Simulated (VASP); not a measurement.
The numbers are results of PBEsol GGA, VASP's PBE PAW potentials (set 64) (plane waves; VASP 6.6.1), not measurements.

VASP input:

### POSCAR
```
Ca
1
    0.0000000000     2.8528220000     2.8528220000
    2.8528220000     0.0000000000     2.8528220000
    2.8528220000     2.8528220000     0.0000000000
Ca
1
Direct
  0.0000000000   0.0000000000   0.0000000000
```

**KPOINTS**
```
Automatic mesh
0
Gamma
10 10 10
0 0 0
```

**INCAR**
```
ALGO = Normal
EDIFF = 1E-6
ENCUT = 300
GGA = PS
ISIF = 2
ISMEAR = 0
LASPH = .TRUE.
LCHARG = .FALSE.
LREAL = .FALSE.
LWAVE = .FALSE.
NELM = 100
PREC = Accurate
SIGMA = 0.272
SYSTEM = Ca
```

POTCAR, in this order: Ca_sv (PBE.64 set). Program: vasp_std.

At this cut-off the stress carries a Pulay error, which pulls relaxed volumes low.

Question: Predict the energy per atom (σ→0), pressure, band gap (on the k-mesh).

Answer: 
```
Item                                                         Value
------------------------  ----------------------------------------
energy per atom (σ→0)                               -2.105 eV/atom
band gap (on the k-mesh)  none (metal, semimetal or under 0.01 eV)
pressure                                                 -2.06 GPa
```

### OSZICAR
```
...
DAV:   5    -0.212646405916E+01   -0.21630E-03   -0.21619E-03  1354   0.197E-01    0.231E+00
DAV:   6    -0.212728619525E+01   -0.82214E-03   -0.74089E-03  1099   0.108E+00    0.140E+00
DAV:   7    -0.212796847761E+01   -0.68228E-03   -0.10258E-02   964   0.131E+00    0.844E-02
DAV:   8    -0.212785626539E+01    0.11221E-03   -0.12037E-03  1067   0.321E-01    0.190E-02
DAV:   9    -0.212786844498E+01   -0.12180E-04   -0.12090E-04  1350   0.728E-02    0.796E-03
DAV:  10    -0.212786979302E+01   -0.13480E-05   -0.14551E-05  1165   0.437E-02    0.479E-03
DAV:  11    -0.212787050806E+01   -0.71505E-06   -0.11472E-06  1010   0.130E-02
   1 F= -.21278705E+01 E0= -.21049995E+01  d E =-.457421E-01
```

The structure is fcc Ca from a computed database's entry, with the cell scaled to a stretched volume, hence the negative pressure; how it stands against other phases isn't given here. The cell was not relaxed at this level. The run is one of a series of settings (GGA = PS against the base run), some of them coarse on purpose.
